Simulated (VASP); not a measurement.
A 71-atom supercell of GaN (wurtzite) holds O on the N site with a neighbouring Ga vacancy in charge state -1. It is relaxed twice, with the total moment held at 1 and at 3 μB. Computed with PBE GGA, VASP's PBE PAW potentials (set 64) (plane waves; VASP). Run with PREC = Normal, LREAL = Auto, ISYM = 0, NELECT = 287.0, EDIFF = 1E-5, 400 eV cut-off, 1×1×1 Γ-centred mesh, Gaussian smearing of 0.050 eV, potentials Ga N O.

The cell is charged, with a uniform compensating background. The supercell is sampled at Γ alone, which is coarse: total energies, pressure and levels can be off, energies of defects by several tenths of an eV.

### Question
Which spin state lies lower, and by how much?

### Answer
The state with 1 μB lies lower, by 1.00 eV. Holding 3 μB lifts an electron into the conduction band of GaN, where it spreads over the cell. The difference is thus mostly the cost of crossing the gap, which PBE makes too small, and not that of a spin flip among the defect's own levels.

The cell is a supercell with a defect, built from GaN (wurtzite).
